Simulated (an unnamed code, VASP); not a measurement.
# SnPt in two plane-wave programs, part 2 of 2

One calculation is typed for both programs; each brings its own data sets. How far apart do they land? The cell is generated by rule, not measured, and may not be a known phase. The cell is taken from a series of runs on this material, whose earlier steps may have relaxed, scaled, displaced or heated it; both programs get it as it stands.

VASP 6.6.1 and the unnamed code.

So far: Starting point; VASP: zone-centre phonons, PBE.

The structure was built from a prototype and need not be the compound's stable phase.

### 3. The unnamed code: zone-centre phonons, PBE

Level of this step: the unnamed code beside VASP: Kohn-Sham DFT, plane waves, PBE (unnamed code).

The unnamed code runs on its default PAW (the set named soft_2) files.

The same cell, functional, mesh and smearing now go to the unnamed code, which takes its cutoff from its data sets.

The input, input.yaml:

```yaml
crystal:
  lattice:
    - [-3.3029457759, 0.0, 0.0]
    - [0.0, -3.479774424, -3.479774424]
    - [0.0, -3.3832645023, 3.3832645023]
  atoms:
    - { symbol: Pt, position: [0.0, 0.5495197489, 0.5] }
    - { symbol: Pt, position: [0.0, 0.9504802511, 1.0] }
    - { symbol: Sn, position: [0.5, 0.02476587, 0.5] }
    - { symbol: Sn, position: [0.5, 0.47523413, 0.0] }
kpoints:
  mp_grid: { grid: [12, 8, 8] }
hamiltonian:
  xc: pbe
scf:
  occupations: { method: methfessel_paxton, width: 0.15 }
output:
  eigenvalues: true
phonons:
  method: dfpt
```

Started as:

```bash
$ dft run input.yaml --threads 4 --pin off --max-ram 7168MiB --backend cpu --events-out ev --progress --plain --runs-dir out
```

Numbers of over 12 decimals in the logs are rounded to 6 here.

What it wrote:

```text
zone centre: on kpoints.mp_grid the ground state, and the responses unless they are solved on pairs of k-points, stand on 238 of the mesh's 768 k-points, reduced under 2 symmetry operations, with k and −k counted as one. Each operation leaves every solved displacement unchanged or reverses it
Engine: dft, x86_64-unknown-linux-gnu
Pseudopotentials: kind: paw
Pseudopotential: Pt, paw, valence charge 18, recommended cutoff 420 eV (normal), Pt.paw
Pseudopotential: Sn, paw, valence charge 14, recommended cutoff 420 eV (normal), Sn.paw
Functional definition: PBE
  parameter kappa = 0.804
  parameter beta = 0.066725
  exchange = pbe_x(kappa = kappa, mu = beta*pi^2/3)
  correlation = pbe_c(beta = beta)
Crystal: 4 atoms, lattice volume = 77.771 Å³
Basis set: ecut = 420 eV, 1521 PW (Γ), exchange–correlation on 48×72×64 points (8 copies of the dense FFT grid, shifted against one another)
Bands: 39, of which v1, the nominal top of the filled ones, is band 32 counted from 1 (31 counted from 0)
Symmetry: 8 space group operations
k-points: 238 of 768 (irreducible under 2 space group operations, time reversal used)
Non-local potential: Pt, projectors of the file, l = 0: 3, l = 1: 2, l = 2: 2, l = 3: 1
Non-local potential: Sn, projectors of the file, l = 0: 2, l = 1: 2, l = 2: 2, l = 3: 2
PAW form: soft (Blöchl's): semilocal exchange-correlation on the pseudo side does not see the compensation charge
PAW one-centre angular grid: Pt, 590 points (default); XC on 64 Gauss nodes
PAW one-centre angular grid: Sn, 590 points (default); XC on 64 Gauss nodes
Initial density: superposition of atomic densities (neutral atoms: chi_scale 0, normalization atom), corrected by the library's trained network
Initial wavefunctions: pseudopotential atomic-orbital guess
Functional: x = pbe(κ = 0.804, μ = 0.219515), c = pbe(β = 0.066725)
SCF iter   1: F=—  HF=-37095.341779 eV  |F-HF|=—  |Δ(HF+E_count)|=         —  Δρ=2.97e-3  dr2=4.44e-3  ethr=1.77e-3  ⟨swp⟩=6.7  Hψ=37123  notcnv=0  defer=1
preconditioner: auto → Kerker (q_TF=auto, 2.641 Å⁻¹)  [metal: Δε(μ)=0.018 eV  Ē_g=15.312 eV  σ=0.150 eV  W_gap=0.10  n_scr=30 (ndim 8)  ℏωp=29.2 eV  f_vac=0.000  D(μ)=1.61/eV (n_scr^D=10)]
SCF iter   2: F=—  HF=-37095.342194 eV  |F-HF|=—  |Δ(HF+E_count)|=   4.15e-4  S|Δr|=    0.00e0  Δρ=1.82e-3  dr2=1.68e-3  ethr=6.94e-6  ⟨swp⟩=2.6  Hψ=16756  notcnv=0  defer=1
SCF iter   3: F=—  HF=-37095.342358 eV  |F-HF|=—  |Δ(HF+E_count)|=   1.64e-4  S|Δr|=    0.00e0  Δρ=3.16e-4  dr2=9.72e-5  ethr=2.63e-6  ⟨swp⟩=2.4  Hψ=12888  notcnv=0  defer=1
SCF iter   4: F=—  HF=-37095.342339 eV  |F-HF|=—  |Δ(HF+E_count)|=   1.93e-5  S|Δr|=    0.00e0  Δρ=1.15e-4  dr2=1.08e-5  ethr=1.52e-7  ⟨swp⟩=2.6  Hψ=14114  notcnv=0  defer=1
SCF iter   5: F=—  HF=-37095.342335 eV  |F-HF|=—  |Δ(HF+E_count)|=   3.43e-6  S|Δr|=    0.00e0  Δρ=2.03e-5  dr2=3.09e-7  ethr=1.69e-8  ⟨swp⟩=2.2  Hψ=12944  notcnv=0  defer=1
SCF iter   6: F=—  HF=-37095.342336 eV  |F-HF|=—  |Δ(HF+E_count)|=   2.93e-7  S|Δr|=    0.00e0  Δρ=5.03e-6  dr2=1.85e-8  ethr=4.83e-10  ⟨swp⟩=2.0  Hψ=14482  notcnv=0  defer=1
SCF iter   7: F=—  HF=-37095.342336 eV  |F-HF|=—  |Δ(HF+E_count)|=  4.00e-10  S|Δr|=    0.00e0  Δρ=1.43e-6  dr2=2.73e-9  ethr=2.89e-11  ⟨swp⟩=2.0  Hψ=14507  notcnv=0  defer=1
SCF iter   8: F=—  HF=-37095.342336 eV  |F-HF|=—  |Δ(HF+E_count)|=  6.26e-10  S|Δr|=    0.00e0  Δρ=4.51e-7  dr2=2.23e-10  ethr=4.27e-12  ⟨swp⟩=2.0  Hψ=14183  notcnv=0  defer=1
SCF iter   9: F=—  HF=-37095.342336 eV  |F-HF|=—  |Δ(HF+E_count)|=  3.64e-11  S|Δr|=    0.00e0  Δρ=1.17e-7  dr2=1.41e-11  ethr=1.00e-12  ⟨swp⟩=1.2  Hψ=10151  notcnv=0  defer=1
SCF iter  10: F=-37095.342336 eV  HF=-37095.342336 eV  |F-HF|=7.28e-12  |Δ(HF+E_count)|=  1.46e-11  S|Δr|=    0.00e0  Δρ=3.57e-8  dr2=9.07e-13  ethr=1.00e-12  ⟨swp⟩=9.4  Hψ=45398  notcnv=0
the search or the solves at the SCF's close seem to have found levels that the self-consistency loop had missed (the run counts 1). By its estimate they hold under 1e-12 electrons; where the run keeps them, the occupations were computed again with them
SCF 1 converged in 10 iterations: F = -37095.342336 eV  dr2 = 9.07e-13
  greatest PAW one-centre occupation: 1.000 electrons in one spin orbital (limit 2), on the Pt atom at site 1 (counted from 0), in its partial waves of l = 0
DFPT response loops at Γ: preconditioner auto → Kerker (q_TF=auto, 2.641 Å⁻¹) (partly filled bands, converged f_vac=0.000); β = 1.00, the filter's whole step (`scf.mixing.beta` (0.50) is not read by the response loops under this deck's `scf.mixing.preconditioner`; to damp them name `kerker` or `kerker_dos`, under which they read `scf.mixing.beta`, and type it under 1.00, their step now; both keys bind the ground state too); Broyden in place of MSR1
SCF converged after 10 iterations
Stability not checked: this state was not tested for a lower state beside it, because cold or Methfessel-Paxton smearing, or corrected tetrahedra, fill the levels in a way that the test cannot read (fill_not_monotonic; see scf.lower_state_search)
Free energy (F): -37095.342336 eV
Harris-Foulkes:  -37095.342336 eV  (|F-HF|=7.28e-12)
Internal energy: -37095.342287 eV  (E = F + TS)
E sigma→0 (E₀):  -37095.342323 eV
Entropy (-TS):   -0.000049 eV (-0.012 meV/atom)
Fermi energy:    16.941077 eV
--- Per-component energies (eV) ---
  E_band       = -478.313710
  E_kinetic    = 1653.322672
  E_local      = -4922.805430  (includes V_loc(G=0)·N_el)
  E_nonlocal   = 338.024966
  E_hartree    = 2272.897975
  E_xc         = -1289.035363
  E_vxc        = -798.414635  (∫ρ·V_xc dr)
  E_paw        = -27184.949788  (= ΣΔE_a)
  E_vpaw       = -1294.237612  (= ΣTr[D̂ρ^β])
  E_aug_tail   = 0.000394  (compensation charges beyond the density's cutoff)
  E_ewald      = -7962.797712
  E_smearing   = -0.000049  (= −TS)
  E_closure    = 0.000000  (closes the sum)
  Σ components = -37095.342336   (vs F -37095.342336, Δ=0.00e0)
--- Band table (eV; the first three rows and the last of 238) ---
  k-point 0: bands = [... 28 lower, 14.8406, 14.9803, 15.0018, 16.5822, 17.0295, 19.1706, 19.3958, 19.6428, ... 3 higher]
  k-point 1: bands = [... 28 lower, 14.7613, 14.7987, 15.0995, 16.5681, 17.6477, 18.7113, 19.0369, 19.8933, ... 3 higher]
  k-point 2: bands = [... 28 lower, 14.6224, 14.7302, 15.3125, 16.5051, 17.9670, 18.1722, 19.6640, 20.5589, ... 3 higher]
  k-point 237: bands = [... 28 lower, 14.3833, 14.3833, 15.6058, 15.6058, 16.9195, 16.9195, 17.3908, 17.3908, ... 3 higher]
--- Phonons (Γ-DFPT): 4 representative perturbations + reference, on 238 of 768 k-points (Σ response iterations 12) ---
  k mesh reduced under 2 symmetry operations, with k and −k counted as one. Each operation leaves every solved displacement unchanged or reverses it
  ASR residual: 4.790e-5 → 0.000e0 eV/Å²; symmetrization residual: 4.796e-5 eV/Å²
  ASR residual per site (eV/Å²): 4.79e-5 4.79e-5 4.62e-5 4.62e-5
  Γ frequencies (cm⁻¹): 0.00 0.00 0.00 17.64 46.24 49.43 49.71 71.36 71.57 78.35 128.61 129.02
  non-analytic LO–TO correction: not included (Born effective charges unavailable; polar crystals: no LO–TO splitting at Γ)
```

Run time: 86 s. Hardware: 4 threads of Intel Xeon Platinum 8259CL at 2.50GHz (Skylake/Cascade Lake), shared host.

The column dr2 measures how far the density is from self-consistency, as an energy; F and HF (Harris–Foulkes) agree once it is small.

### 4. Side by side

Known differences besides the potentials themselves: the data sets hold 64 valence electrons in the unnamed code (on its default PAW (the set named soft_2) files) and 48 in VASP; the cutoff is 420 eV in the unnamed code and 500 eV in VASP. Total energies have different zeros and are not compared.

The two programs side by side:

| quantity | unnamed code | VASP | difference |
| --- | --- | --- | --- |
| optical mode 1 (cm⁻¹) | 17.6 | 17.9 | -0.2 |
| optical mode 2 (cm⁻¹) | 46.2 | 46.2 | +0.1 |
| optical mode 3 (cm⁻¹) | 49.4 | 48.4 | +1.0 |
| optical mode 4 (cm⁻¹) | 49.7 | 49.7 | 0.0 |
| optical mode 5 (cm⁻¹) | 71.4 | 71.4 | -0.07 % |
| optical mode 6 (cm⁻¹) | 71.6 | 71.8 | -0.32 % |
| optical mode 7 (cm⁻¹) | 78.3 | 78.7 | -0.46 % |
| optical mode 8 (cm⁻¹) | 128.6 | 128.9 | -0.24 % |
| optical mode 9 (cm⁻¹) | 129.0 | 129.8 | -0.63 % |

Modes are paired by rising frequency, not by their patterns, so a pair may set unlike modes beside each other; they are those without the splitting of longitudinal modes.

### 5. Summary of results

* r.m.s. difference of the optical zone-centre modes, each program's sorted by frequency (zone-centre phonons, PBE): 0.48 cm⁻¹
* difference in optical mode 9 (zone-centre phonons, PBE): -0.6 %

The r.m.s. difference of the optical zone-centre modes, each program's sorted by frequency is 0.48 cm⁻¹ (zone-centre phonons, PBE). The data sets hold unlike numbers of valence electrons (64 in the unnamed code and 48 in VASP), so part of the differences may come from the potentials. Among the rows given in per cent, the largest difference of the zone-centre phonons, PBE pair is in optical mode 9, -0.6 %. Such differences can come from data sets, numerical settings and the points named under the comparisons, not from the functional's error against experiment.

[Lines on the potential files, build, host, timing and source positions are cut from VASP's logs without a mark.]

[Logs are printed without paths, hosts, clocks, repeated set-up lines and the standing remarks that a program may print on its own settings, such as how far it seeks lower states.]

[Hosts, paths, dates, database ids (printed as entryN), source tags and the programs' standing remarks are cut or masked in the printed files.]

[VASP runs that did not converge can be left out without a line of their own.]
